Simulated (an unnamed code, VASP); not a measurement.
# Ga2PN (alpha-NaFeO2 type (invented)): VASP beside the unnamed code

Wanted: the spread between two codes on one cell, functional and k mesh. The cell is generated by rule, not measured, and may not be a known phase. Of the first pair: The two relaxations start from unlike cells of this crystal (the structure described is the unnamed code's start), so only their ends are compared.

Program: the unnamed code. Level of theory: plane waves, with VASP 6.6.1 beside it; PBE. Results are calculated unless marked as measured.

### Step 1. Set-up

The structure is trigonal, space group R-3m (No. 166). The conventional cell has a = 3.253 Å, b = 3.253 Å, c = 15.935 Å, α = 90.00°, β = 90.00°, γ = 120.00°. Nearest to N lie 6 Ga at 2.30 Å. P has 6 Ga at 2.30 Å nearest. Nearest to Ga lie 3 P at 2.30 Å and 3 N at 2.30 Å. Farther neighbours and most contacts between anions are not listed.

### Step 2. The unnamed code: relaxation of cell and atoms, PBE, pair 1

The unnamed code runs on its default PAW (the set named soft_2) files.

The relaxed volume is the usual yardstick between codes: in a stiff, nearly cubic crystal its relative difference is about their pressure difference at one cell divided by the bulk modulus.

Input file input.yaml:

```yaml
crystal:
  lattice:
    - [1.626346, 0.938971, 5.311622]
    - [-1.626346, 0.938971, 5.311622]
    - [0.0, -1.877942, 5.311622]
  atoms:
    - { symbol: "N", position: [1.0, 0.0, 0.0] }
    - { symbol: P, position: [0.5, 0.5, 0.5] }
    - { symbol: Ga, position: [0.25, 0.25, 0.25] }
    - { symbol: Ga, position: [0.75, 0.75, 0.75] }
kpoints:
  mp_grid: { grid: [9, 9, 9] }
hamiltonian:
  xc: pbe
scf:
  occupations: { method: gaussian, width: 0.1 }
output:
  forces: true
  stress: true
  eigenvalues: true
relax:
  adjacent_minimum: "off"
  f_tol: 0.05
  max_steps: 80
  cell: { stress_tol: 0.5 }
```

Run with:

```console
$ dft run input.yaml --threads 2 --pin off --max-ram 5120MiB --backend cpu --events-out ev --progress --plain --runs-dir out
```

Numbers of over 12 decimals in the logs are rounded to 6 here.

Output:

```text
The last accepted step is kept in <dir> (removed where the run ends without a failure and the disk answers)
basis.fft_grid_basis auto: the FFT boxes are laid along the combinations [[1, 0, -1], [0, 1, -1], [0, 0, 1]] of the cell's own vectors, 3.253, 3.253 and 5.634 Å long. The dense box has 24×24×40 points. Along the cell's own vectors, as sized, it would have 40×40×40, 2.78 times as many. Of the 12 symmetry operations that the crystal satisfies within crystal.symmetry.tolerance (time reversal apart; of a slab, those that [...]
Engine: dft, aarch64-unknown-linux-gnu
Pseudopotentials: kind: paw
Pseudopotential: N, paw, valence charge 5, recommended cutoff 420 eV (normal), N.paw
Pseudopotential: P, paw, valence charge 5, recommended cutoff 420 eV (normal), P.paw
Pseudopotential: Ga, paw, valence charge 13, recommended cutoff 420 eV (normal), Ga.paw
Functional definition: PBE
  parameter kappa = 0.804
  parameter beta = 0.066725
  exchange = pbe_x(kappa = kappa, mu = beta*pi^2/3)
  correlation = pbe_c(beta = beta)
Crystal: 4 atoms, lattice volume = 48.668 Å³
Basis set: ecut = 420 eV, 1007 PW (Γ), FFT grids on a1−a3, a2−a3, a3, exchange–correlation on 48×48×80 points (8 copies of the dense FFT grid, shifted against one another)
Bands: 22, of which v1, the nominal top of the filled ones, is band 18 counted from 1 (17 counted from 0)
Symmetry: 12 space group operations
Space group: R-3m (ITA 166), of the structure as read, at distance tolerance 3.7e-5 Å
k-points: 85 of 729
Non-local potential: N, projectors of the file, l = 0: 2, l = 1: 2, l = 2: 1
Non-local potential: P, projectors of the file, l = 0: 2, l = 1: 2, l = 2: 2
Non-local potential: Ga, projectors of the file, l = 0: 2, l = 1: 2, l = 2: 3, l = 3: 1
PAW form: soft (Blöchl's): semilocal exchange-correlation on the pseudo side does not see the compensation charge
PAW one-centre angular grid: N, 110 points (default); XC on 64 Gauss nodes
PAW one-centre angular grid: P, 110 points (default); XC on 64 Gauss nodes
PAW one-centre angular grid: Ga, 590 points (default); XC on 64 Gauss nodes
Initial density: superposition of atomic densities (neutral atoms: chi_scale 0, normalization atom), corrected by the library's trained network
Initial wavefunctions: pseudopotential atomic-orbital guess
Functional: x = pbe(κ = 0.804, μ = 0.219515), c = pbe(β = 0.066725)
SCF iter   1: F=—  HF=-8703.763885 eV  |F-HF|=—  |Δ(HF+E_count)|=         —  Δρ=5.42e-3  dr2=3.20e-2  ethr=1.77e-3  ⟨swp⟩=5.7  Hψ=8679  notcnv=0
preconditioner: auto → Kerker (q_TF=auto, 2.595 Å⁻¹)  [metal: Δε(μ)=0.044 eV  Ē_g=14.964 eV  σ=0.100 eV  W_gap=0.24  n_scr=16 (ndim 8)  ℏωp=31.9 eV  f_vac=0.000  D(μ)=0.88/eV (n_scr^D=2)]
SCF iter   2: F=—  HF=-8703.760356 eV  |F-HF|=—  |Δ(HF+E_count)|=   3.53e-3  Δρ=2.61e-3  dr2=5.97e-3  ethr=8.89e-5  ⟨swp⟩=1.1  Hψ=2555  notcnv=0
SCF iter   3: F=—  HF=-8703.759255 eV  |F-HF|=—  |Δ(HF+E_count)|=   1.10e-3  Δρ=1.37e-3  dr2=1.86e-3  ethr=1.66e-5  ⟨swp⟩=1.1  Hψ=1887  notcnv=0
SCF iter   4: F=—  HF=-8703.758752 eV  |F-HF|=—  |Δ(HF+E_count)|=   5.03e-4  Δρ=3.21e-4  dr2=5.67e-5  ethr=5.15e-6  ⟨swp⟩=2.0  Hψ=2429  notcnv=0
SCF iter   5: F=—  HF=-8703.758764 eV  |F-HF|=—  |Δ(HF+E_count)|=   1.17e-5  Δρ=1.65e-4  dr2=1.11e-5  ethr=1.57e-7  ⟨swp⟩=2.1  Hψ=3366  notcnv=0
SCF iter   6: F=—  HF=-8703.758752 eV  |F-HF|=—  |Δ(HF+E_count)|=   1.16e-5  Δρ=5.10e-5  dr2=1.42e-6  ethr=3.07e-8  ⟨swp⟩=2.0  Hψ=3334  notcnv=0
SCF iter   7: F=—  HF=-8703.758753 eV  |F-HF|=—  |Δ(HF+E_count)|=   5.29e-8  Δρ=1.51e-5  dr2=1.65e-7  ethr=3.96e-9  ⟨swp⟩=2.5  Hψ=3445  notcnv=0
SCF iter   8: F=-8703.758753 eV  HF=-8703.758753 eV  |F-HF|=4.80e-10  |Δ(HF+E_count)|=   9.07e-9  Δρ=3.75e-6  dr2=8.09e-9  ethr=2.78e-10  ⟨swp⟩=5.5  Hψ=8046  notcnv=0
SCF 1 converged in 8 iterations: F = -8703.758753 eV  dr2 = 8.09e-9
  greatest PAW one-centre occupation: 0.995 electrons in one spin orbital (limit 2), on the Ga atom at site 3 (counted from 0), in its partial waves of l = 2
relax step   1: F+E_penalty+E_count = -8703.75875252 eV  Δ(F+E_penalty+E_count) = +0.000e0 eV  max|allowed force component| = 4.120e0 eV/Å  Δτ_max = 0.0000 Å  P = +19.655 GPa  Ω = 48.668 Å³  (8 SCF iters, dr2 threshold 1.00e-7 eV, accepted)
[...]
relax step   4: F+E_penalty+E_count = -8704.87466298 eV  Δ(F+E_penalty+E_count) = -4.218e-2 eV  max|allowed force component| = 2.145e-2 eV/Å  Δτ_max = 0.0193 Å  P = +0.500 GPa  Ω = 53.198 Å³  energy of the carried Pulay correction = -6.584e-3 eV  (8 SCF iters, dr2 threshold 4.00e-7 eV, accepted)
[...]
relax step   5: F+E_penalty+E_count = -8704.87493563 eV  Δ(F+E_penalty+E_count) = -2.727e-4 eV  max|allowed force component| = 1.493e-2 eV/Å  Δτ_max = 0.0038 Å  P = -0.050 GPa  Ω = 53.416 Å³  energy of the carried Pulay correction = -6.887e-3 eV  (5 SCF iters, dr2 threshold 4.00e-7 eV, accepted)
[...]
relax step   6: F+E_penalty+E_count = -8704.89043024 eV  Δ(F+E_penalty+E_count) = -1.549e-2 eV  max|allowed force component| = 1.277e-2 eV/Å  Δτ_max = 0.0000 Å  P = +0.295 GPa  Ω = 53.416 Å³  stress off target by 3.11e-1 GPa  SCF on the basis re-selected at this cell (its energy is not comparable with the rows above)  (7 SCF iters)
basis re-selected at this cell: Δ(F+E_penalty+E_count) = -1.549e-2 eV, ΔP = +0.345 GPa vs the last step (what re-selecting the basis moved, of the pressure what is left beyond the Pulay correction that the steps carried, after the strain that the cell walked since its last selection, with what the two solves' SCF thresholds leave and, on support functions, any second-order correction that the steps lacked; it is no measure of the basis error at this ecutwfc). The dense FFT grid was sized anew with the basis: this SCF ran on 24×24×45 points, the steps before it on 24×24×40, so part of this shift can come from that change (see relax.cell in the input reference). [rest of the remark cut]
SCF converged after 7 iterations
Free energy (F): -8704.890430 eV
Harris-Foulkes:  -8704.890430 eV  (|F-HF|=1.58e-10)
Internal energy: -8704.883631 eV  (E = F + TS)
E sigma→0 (E₀):  -8704.887031 eV
Entropy (-TS):   -0.006799 eV (-1.700 meV/atom)
Fermi energy:    11.366837 eV
--- Per-component energies (eV) ---
  E_band       = 4.215739
  E_kinetic    = 429.162469
  E_local      = -3900.678146  (includes V_loc(G=0)·N_el)
  E_nonlocal   = 933.948288
  E_hartree    = 1825.574693
  E_xc         = -258.651928
  E_vxc        = -251.999962  (∫ρ·V_xc dr)
  E_paw        = -4678.839159  (= ΣΔE_a)
  E_vpaw       = -857.365999  (= ΣTr[D̂ρ^β])
  E_aug_tail   = -0.000067  (compensation charges beyond the density's cutoff)
  E_ewald      = -3055.399781
  E_smearing   = -0.006799  (= −TS)
  E_closure    = -0.000000  (closes the sum)
  Σ components = -8704.890430   (vs F -8704.890430, Δ=0.00e0)
--- Forces (eV/Å), atoms counted from 1 ---
  atom   1  N      0.00000000    -0.00000000    -0.00000000
  atom   2  P      0.00000000    -0.00000000     0.00000000
  atom   3  Ga    -0.00000000    -0.00000000    -0.01276840
  atom   4  Ga     0.00000000     0.00000000     0.01276840
  max |Σ_I F_I| component: 1.04e-17 eV/Å
--- Stress (GPa, compression-positive) ---
        0.311431      -0.000000       0.000000
       -0.000000       0.311431      -0.000000
        0.000000      -0.000000       0.261142
  P = ⅓ Tr σ = 0.2947 GPa (2.947 kbar)
--- Band table (eV; the first three rows and the last of 85) ---
  k-point 0: bands = [... 14 lower, 9.2929, 9.5887, 10.2329, 12.7715, 12.7715, 16.4775, 16.5967, 16.5967]
  k-point 1: bands = [... 14 lower, 9.1216, 9.5708, 10.9991, 11.7295, 12.3581, 15.2952, 17.1049, 17.2985]
  k-point 2: bands = [... 14 lower, 8.7047, 8.7225, 9.5310, 11.5982, 12.6967, 13.9501, 16.5716, 17.5039]
  k-point 84: bands = [... 14 lower, 8.4949, 9.0806, 11.4316, 12.4363, 13.4077, 14.8502, 16.3532, 17.6142]
--- Relaxed structure (5 steps of the walk, 5 accepted, 1 SCFs on fresh bases) ---
  F+E_penalty+E_count = -8704.89043024 eV   max|allowed force component| = 1.277e-2 eV/Å   (the final SCF, on the basis selected at the relaxed cell)
  cell:  # Å, volume = 53.4165 Å³
    - [1.630524, 0.941384, 5.800029]
    - [-1.630524, 0.941384, 5.800029]
    - [0, -1.882767, 5.800029]
  atoms:
    - { symbol: N, position: [1.0, 5.551115123125783e-17, 0.0] }
    - { symbol: P, position: [0.500000, 0.500000, 0.500000] }
    - { symbol: Ga, position: [0.263997, 0.263997, 0.263997] }
    - { symbol: Ga, position: [0.736003, 0.736003, 0.736003] }
```

Wall time 18 s (2 threads of Arm Neoverse V2, shared host); peak memory 0.39 GiB.

### Step 3. VASP: relaxation of cell and atoms, PBE, pair 1

Its own start cell and the same functional, mesh and smearing now go to VASP, with its own data sets.

Lines of VASP's logs that name or quote its potential files are left out.

Input file INCAR:

```
SYSTEM = Ga2PN
PREC = Accurate
ENCUT = 600
EDIFF = 1E-07
NELM = 120
ISMEAR = 0
SIGMA = 0.1
LREAL = .FALSE.
ALGO = Normal
GGA = PE
NBANDS = 24
LORBIT = 11
LWAVE = .FALSE.
LCHARG = .FALSE.
ISIF = 3
IBRION = 2
NSW = 80
EDIFFG = -0.005
LASPH = .TRUE.
GGA_COMPAT = .FALSE.
NELMIN = 4
KPAR = 2
```

Input file POSCAR:

```
Ga2PN
1.0
    1.6329012356      0.9427556673      5.8067853788
   -1.6329012356      0.9427556673      5.8067853788
    0.0000000000     -1.8855113346      5.8067853788
N P Ga
1 1 2
Direct
    0.0000000000      0.0000000000      0.0000000000
    0.5000000000      0.5000000000      0.5000000000
    0.2638906988      0.2638906988      0.2638906988
    0.7361092384      0.7361092384      0.7361092384
```

Input file KPOINTS:

```
Automatic mesh
0
Gamma
9 9 9
0 0 0
```

The projector-augmented-wave data sets are N, P and Ga_d (PBE family, release 64).

Run with:

```console
$ mpirun -np 2 vasp_std
```

Output:

```text
[banner, memory and clock lines left out]
running    2 mpi-ranks, on    1 nodes
 distrk:  each k-point on    1 cores,    2 groups
 distr:  one band on    1 cores,    1 groups

 POSCAR found type information on POSCAR N P Ga
 POSCAR found :  3 types and       4 ions
 LDA part: xc-table for (Slater+PW92), standard interpolation
 POSCAR, INCAR and KPOINTS ok, starting setup
 FFT: planning ... GRIDC
 FFT: planning ... GRID_SOFT
 FFT: planning ... GRID
 WAVECAR not read
 entering main loop
       N       E                     dE             d eps       ncg     rms          rms(c)
DAV:   1     0.246130430977E+03    0.24613E+03   -0.19414E+04  4264   0.282E+03
DAV:   2     0.793547439660E+01   -0.23819E+03   -0.23030E+03  4360   0.509E+02
DAV:   3    -0.195956880210E+02   -0.27531E+02   -0.27012E+02  5184   0.131E+02
DAV:   4    -0.204671487306E+02   -0.87146E+00   -0.86909E+00  4928   0.248E+01
DAV:   5    -0.204845097404E+02   -0.17361E-01   -0.17355E-01  5176   0.321E+00    0.814E+00
DAV:   6    -0.188456697609E+02    0.16388E+01   -0.73598E+00  7240   0.326E+01    0.405E+00
DAV:   7    -0.187252619816E+02    0.12041E+00   -0.14046E+00  5544   0.832E+00    0.233E+00
DAV:   8    -0.187217974338E+02    0.34645E-02   -0.20532E-01  4544   0.291E+00    0.114E+00
DAV:   9    -0.187171836223E+02    0.46138E-02   -0.14484E-02  6680   0.130E+00    0.252E-01
DAV:  10    -0.187173235909E+02   -0.13997E-03   -0.31992E-03  5544   0.429E-01    0.953E-02
DAV:  11    -0.187173749299E+02   -0.51339E-04   -0.30023E-04  5392   0.179E-01    0.314E-02
DAV:  12    -0.187173867211E+02   -0.11791E-04   -0.46941E-05  5048   0.700E-02    0.643E-03
DAV:  13    -0.187173866897E+02    0.31370E-07   -0.28578E-06  5560   0.144E-02    0.446E-03
DAV:  14    -0.187173864897E+02    0.20007E-06   -0.47456E-07  4408   0.446E-03    0.100E-03
DAV:  15    -0.187173863902E+02    0.99481E-07   -0.85992E-08  3080   0.335E-03
   1 F= -.18717386E+02 E0= -.18713977E+02  d E =-.187174E+02
 curvature:   0.00 expect dE= 0.000E+00 dE for cont linesearch  0.000E+00
 trial: gam= 0.00000 g(F)=  0.888E-07 g(S)=  0.141E-04 ort = 0.000E+00 (trialstep = 0.100E+01)
 search vector abs. value=  0.142E-04
 bond charge predicted
       N       E                     dE             d eps       ncg     rms          rms(c)
DAV:   1    -0.187174927702E+02   -0.10628E-03   -0.16583E-03  5264   0.708E-01    0.635E-02
DAV:   2    -0.187174161938E+02    0.76576E-04   -0.22908E-04  5328   0.285E-01    0.303E-02
DAV:   3    -0.187173946931E+02    0.21501E-04   -0.30903E-05  6016   0.111E-01    0.957E-03
DAV:   4    -0.187173922600E+02    0.24331E-05   -0.62943E-06  5504   0.221E-02    0.271E-03
DAV:   5    -0.187173920461E+02    0.21395E-06   -0.47857E-07  4824   0.818E-03    0.128E-03
DAV:   6    -0.187173920456E+02    0.47748E-09   -0.87541E-08  2392   0.317E-03
   2 F= -.18717392E+02 E0= -.18713980E+02  d E =-.565541E-05
 trial-energy change:   -0.000006  1 .order   -0.000004   -0.000014    0.000006
 step:   0.7871(harm=  0.7195)  dis= 0.00004  next Energy=   -18.717393 (dE=-0.623E-05)
 reached required accuracy - stopping structural energy minimisation
```

From OUTCAR (step 3):

```text
ion  position               nearest neighbor table
   1  0.000  0.000  0.000-   4 2.24   4 2.24   4 2.24   3 2.24   3 2.24   3 2.24
   2  0.500  0.500  0.500-   3 2.53   3 2.53   3 2.53   4 2.53   4 2.53   4 2.53
   3  0.264  0.264  0.264-   1 2.24   1 2.24   1 2.24   2 2.53   2 2.53   2 2.53
   4  0.736  0.736  0.736-   1 2.24   1 2.24   1 2.24   2 2.53   2 2.53   2 2.53

  LATTYP: Found a trigonal (rhomboedric) cell.
 ALAT       =     6.1052363696
 COS(alpha) =     0.8569312227

 Subroutine GETGRP returns: Found 12 space group operations
 (whereof 12 operations were pure point group operations)

The static configuration has the point symmetry D_3d.

 Found     85 irreducible k-points:

   k-points           NKPTS =     85   k-points in BZ     NKDIM =     85   number of bands    NBANDS=     24

   dimension x,y,z NGX =    50 NGY =   50 NGZ =   50
   dimension x,y,z NGXF=   100 NGYF=  100 NGZF=  100

   ENCUT  =  600.0 eV  44.10 Ry    6.64 a.u.  12.19 12.19 12.19*2*pi/ulx,y,z

   NELECT =      36.0000    total number of electrons

 k-points in reciprocal lattice and weights: Automatic mesh
   0.00000000  0.00000000  0.00000000       0.001
   0.11111111  0.00000000 -0.00000000       0.008
   0.22222222 -0.00000000 -0.00000000       0.008
   0.33333333  0.00000000 -0.00000000       0.008
   0.44444444 -0.00000000 -0.00000000       0.008
   0.11111111  0.11111111 -0.00000000       0.008
   0.22222222  0.11111111 -0.00000000       0.016
   0.33333333  0.11111111  0.00000000       0.016
   0.44444444  0.11111111  0.00000000       0.016
[...]
0.44444444  0.44444444  0.44444444       0.003
  -0.44444444  0.44444444  0.44444444       0.008

 average (electrostatic) potential at core
       1 -61.6168       2 -81.1252       3 -63.1464       4 -63.1464

 E-fermi :   7.5980

 k-point     1 :       0.0000    0.0000    0.0000
  band No.  band energies     occupation
    ...
     13      -1.4418      2.00000
     14       5.5549      2.00000
     15       5.5549      2.00000
     16       5.8477      2.00000
     17       6.4625      2.00000
     18       8.9942      0.00000
     19       8.9942      0.00000
     20      12.7007      0.00000
     21      12.8347      0.00000
     22      12.8347      0.00000
    ...

 k-point     2 :       0.1111    0.0000   -0.0000
  band No.  band energies     occupation
    ...
     13      -1.2137      2.00000
     14       4.2509      2.00000
     15       5.3843      2.00000
     16       5.8289      2.00000
     17       7.2266      2.00000
     18       7.9662      0.00000
     19       8.5834      0.00000
     20      11.5226      0.00000
     21      13.3411      0.00000
     22      13.5245      0.00000
    ...

 k-point     3 :       0.2222   -0.0000   -0.0000
  band No.  band energies     occupation
    ...
     13      -0.5400      2.00000
     14       2.6028      2.00000
     15       4.9415      2.00000
     16       4.9870      2.00000
     17       5.7850      2.00000
     18       7.8271      0.00120
     19       8.9326      0.00000
     20      10.1785      0.00000
     21      12.8030      0.00000
     22      13.7534      0.00000
    ...

  Total        0.0128009      0.0128009      0.0084017      0.0000000      0.0000000      0.0000000
  in kB        0.3826120      0.3826118      0.2511227      0.0000000      0.0000000      0.0000000
  external PRESSURE =       0.3387822 kB  Pullay stress =       0.0000000 kB

  energy-cutoff  :      600.00
  volume of cell :       53.60
      direct lattice vectors                 reciprocal lattice vectors
     1.632743774  0.942664757  5.804525237     0.306232985  0.176803753  0.057426459
    -1.632743774  0.942664757  5.804525237    -0.306232985  0.176803753  0.057426459
     0.000000000 -1.885329514  5.804525237     0.000000000 -0.353607506  0.057426459

 POSITION                                       TOTAL-FORCE (eV/Angst)
 -----------------------------------------------------------------------------------
      1.63274     -0.94266     11.60905         0.000000      0.000000      0.000000
      0.00000      0.00000      8.70679         0.000000      0.000000      0.000000
      0.00000      0.00000      4.59523         0.000000      0.000000     -0.002224
      0.00000      0.00000     12.81834         0.000000     -0.000000      0.002224
 -----------------------------------------------------------------------------------
    total drift:                               -0.000000     -0.000000      0.000296

  FREE ENERGIE OF THE ION-ELECTRON SYSTEM (eV)
  ---------------------------------------------------
  free  energy   TOTEN  =       -18.7173920456 eV

  energy  without entropy=      -18.7105687654  energy(sigma->0) =      -18.71398041

 reached required accuracy - stopping structural energy minimisation

 total charge
# of ion       s       p       d       tot
------------------------------------------
    1        1.272   2.302   0.000   3.574
    2        1.080   1.411   0.000   2.491
    3        0.854   0.631  10.060  11.545
    4        0.854   0.631  10.060  11.545
--------------------------------------------------
tot          4.059   4.976  20.119  29.154

[... 3 further parts left out ...]
```

CONTCAR:

```
Ga2PN
   1.00000000000000
     1.6327437744713287    0.9426647571619453    5.8045252366407505
    -1.6327437744713287    0.9426647571619453    5.8045252366407505
     0.0000000000000000   -1.8853295143238906    5.8045252366407505
  N               P               Ga
     1     1     2
Direct
     1.0000000000000000    0.0000000000000000    1.0000000000000000
     0.5000000000000000    0.5000000000000000    0.5000000000000000
     0.2638880426630536    0.2638880426630536    0.2638880426630536
     0.7361118945369411    0.7361118945369411    0.7361118945369411
```

The run keeps the 12 symmetry operations of its start, so it cannot find a distortion of lower symmetry.

### Step 4. Differences

Known differences besides the potentials themselves: the cutoff is 420 eV in the unnamed code and 600 eV in VASP; the unnamed code adds a Pulay correction to the stress that steers its cell, VASP none. Total energies have different zeros and are not compared.

Compared:

```
                                         quantity  unnamed  VASP  difference
                                      volume (Å³)   53.42  53.60     -0.35 %
edge a after relaxation, in the typed setting (Å)   6.098  6.103     -0.08 %
```

(Continued in part 2 of 2.)

[Lines on the potential files, build, host, timing and source positions are cut from VASP's logs without a mark.]

[Logs are printed without paths, hosts, clocks, repeated set-up lines and the standing remarks that a program may print on its own settings, such as how far it seeks lower states.]

[Hosts, paths, dates, database ids (printed as entryN), source tags and the programs' standing remarks are cut or masked in the printed files.]

[VASP runs that did not converge can be left out without a line of their own.]
